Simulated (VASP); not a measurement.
All values below come from PBE GGA, VASP's PBE PAW potentials (set 64) (plane waves; VASP).

The input files of a VASP run:

**INCAR**
```
ALGO = Normal
EDIFF = 1E-6
ENCUT = 400
GGA = PE
ISMEAR = 0
LASPH = .TRUE.
LCHARG = .FALSE.
LMAXMIX = 4
LREAL = .FALSE.
LWAVE = .TRUE.
NELM = 100
PREC = Accurate
SIGMA = 0.05
SYSTEM = CdSiP2
```

POSCAR:
```
CdSiP2
6.6529740
 -0.4302578813   0.4302578813   0.7935718771
  0.4302578813  -0.4302578813   0.7935718771
  0.4302578813   0.4302578813  -0.7935718771
Cd Si P
2 2 4
Cart
  0.0000000000   0.4302578813   0.3967859385
  0.0000000000   0.0000000000   0.0000000000
  0.4302578813   0.0000000000   0.3967859385
  0.0000000000   0.0000000000   0.7935718771
  0.2151289407   0.2551119748  -0.1983929693
  0.2151289407   0.1751459065   0.5951789078
  0.6054037878   0.2151289407   0.1983929693
 -0.1751459065   0.2151289407   0.9919648464
```

### KPOINTS
```
Regular mesh
0
gamma
  4 4 4
```

POTCAR, in this order: Cd Si P (PBE.64 set). Program: vasp_std.

The run wrote:

### OSZICAR
```
       N       E                     dE             d eps       ncg     rms          rms(c)
DAV:   1     0.247806191508E+03    0.24781E+03   -0.20574E+04   806   0.120E+03
DAV:   2    -0.208693232925E+02   -0.26868E+03   -0.26269E+03   912   0.288E+02
DAV:   3    -0.368878187695E+02   -0.16018E+02   -0.15953E+02   989   0.697E+01
DAV:   4    -0.371345578250E+02   -0.24674E+00   -0.24652E+00   953   0.878E+00
DAV:   5    -0.371407326519E+02   -0.61748E-02   -0.61741E-02  1030   0.124E+00    0.125E+01
DAV:   6    -0.357050576362E+02    0.14357E+01   -0.35594E+00   935   0.185E+01    0.906E+00
DAV:   7    -0.355892931662E+02    0.11576E+00   -0.16758E+00   988   0.652E+00    0.391E+00
DAV:   8    -0.355823683553E+02    0.69248E-02   -0.20369E-01   904   0.462E+00    0.107E+00
DAV:   9    -0.355817348005E+02    0.63355E-03   -0.28664E-02   960   0.209E+00    0.226E-01
DAV:  10    -0.355812622509E+02    0.47255E-03   -0.31355E-03   932   0.525E-01    0.106E-01
DAV:  11    -0.355814765274E+02   -0.21428E-03   -0.23300E-03   998   0.367E-01    0.658E-02
DAV:  12    -0.355814074921E+02    0.69035E-04   -0.49968E-04   919   0.223E-01    0.479E-02
DAV:  13    -0.355814297995E+02   -0.22307E-04   -0.37146E-05   974   0.603E-02    0.231E-02
DAV:  14    -0.355814155787E+02    0.14221E-04   -0.51043E-05   942   0.811E-02    0.364E-03
DAV:  15    -0.355814163457E+02   -0.76701E-06   -0.11570E-05   988   0.180E-02    0.404E-03
DAV:  16    -0.355814161265E+02    0.21917E-06   -0.33230E-07   515   0.485E-03
   1 F= -.35581416E+02 E0= -.35581416E+02  d E =-.828596E-12
```

**OUTCAR**
```
------------------------ aborting loop because EDIFF is reached ----------------------------------------
  FORCE on cell =-STRESS in cart. coord.  units (eV):
  Direction    XX          YY          ZZ          XY          YZ          ZX
  --------------------------------------------------------------------------------------
  Total       -0.0244097     -0.0244097      0.0108056      0.0000000      0.0000000      0.0000000
  in kB       -0.2260065     -0.2260065      0.1000476      0.0000000      0.0000000      0.0000000
  external PRESSURE =      -0.1173218 kB  Pullay stress =       0.0000000 kB
  volume of cell :      173.04
      direct lattice vectors                 reciprocal lattice vectors
    -2.862494498  2.862494498  5.279613065     0.000000000  0.174672825  0.094703910
     2.862494498 -2.862494498  5.279613065     0.174672825  0.000000000  0.094703910
     2.862494498  2.862494498 -5.279613065     0.174672825  0.174672825  0.000000000
  FREE ENERGIE OF THE ION-ELECTRON SYSTEM (eV)
  ---------------------------------------------------
  free  energy   TOTEN  =       -35.5814161265 eV

  energy  without entropy=      -35.5814161265  energy(sigma->0) =      -35.58141613
```
(Selected blocks of OUTCAR.)

The structure was generated: CdSiP2 was put into the chalcopyrite type (I-42d), which need not be its known phase. It was relaxed first, which changed the volume by +9 %.
